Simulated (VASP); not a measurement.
VASP runs on MnAs (NiAs type) share one base input (PBE GGA, plane waves, VASP's PBE PAW potentials (set 64)) and change the settings named in each case.

File KPOINTS:
```
Automatic mesh
0
Gamma
8 8 5
0 0 0
```

**INCAR**
```
SYSTEM = MnAs
PREC = Accurate; ENCUT = 400; LREAL = F
LASPH = T
EDIFF = 1E-6; NELM = 100; ALGO = Normal
LMAXMIX = 4
ISMEAR = 1; SIGMA = 0.1
GGA = PE
MAGMOM = 2*3.6 2*0.0
ISPIN = 2
ISIF = 2
LWAVE = F; LCHARG = F; LORBIT = 10
```

File POSCAR:
```
MnAs
5.8140
  0.3263157895  -0.5651953904   0.0000000000
  0.3263157895   0.5651953904   0.0000000000
  0.0000000000   0.0000000000   1.0000000000
Mn As
2 2
direct
  0.0000000000   0.0000000000   0.5000000000
  0.0000000000   0.0000000000   0.0000000000
  0.3333330000   0.6666670000   0.2500000000
  0.6666670000   0.3333330000   0.7500000000
```

POTCAR, in this order: Mn_pv As (PBE.64 set). Program: vasp_std.

| change | E(σ→0) (eV/atom) | pressure (GPa) | moment (μB) | −TS (eV) |
|---|---|---|---|---|
| base run | -7.0175 | -6.67 | 6.84 | 0.0000 |
| LDAU = .TRUE., LDAUJ = 0 0, LDAUL = 2 -1, LDAUTYPE = 2, LDAUU = 1.0 0 | -6.7144 | -3.26 | 7.25 | -0.0006 |
| LDAU = .TRUE., LDAUJ = 0 0, LDAUL = 2 -1, LDAUTYPE = 2, LDAUU = 2.0 0 | -6.4520 | 0.45 | 7.63 | 0.0004 |
| LDAU = .TRUE., LDAUJ = 0 0, LDAUL = 2 -1, LDAUTYPE = 2, LDAUU = 3.0 0 | -6.2225 | 3.26 | 7.85 | -0.0019 |
| LDAU = .TRUE., LDAUJ = 0 0, LDAUL = 2 -1, LDAUTYPE = 2, LDAUU = 4.0 0 | -6.0204 | 5.81 | 8.04 | -0.0015 |
| LDAU = .TRUE., LDAUJ = 0 0, LDAUL = 2 -1, LDAUTYPE = 2, LDAUU = 5.0 0 | -5.8381 | 7.50 | 8.06 | -0.0014 |
| LDAU = .TRUE., LDAUJ = 0 0, LDAUL = 2 -1, LDAUTYPE = 2, LDAUU = 6.0 0 | -5.6707 | 9.05 | 8.05 | -0.0009 |
| LDAU = .TRUE., LDAUJ = 0 0, LDAUL = 2 -1, LDAUTYPE = 2, LDAUU = 8.0 0 | -5.3754 | 11.92 | 8.13 | -0.0004 |
| LDAU = .TRUE., LDAUJ = 0 0, LDAUL = 2 -1, LDAUTYPE = 2, LDAUU = 5.0 0, LMAXMIX = 2 | -5.8381 | 7.50 | 8.06 | -0.0014 |
 Energies of different potentials or functionals have different zeros. The moments were started parallel, and other spin orders were not tried in this run.

The compound is MnAs in the NiAs type structure. The cell was not relaxed at this level.
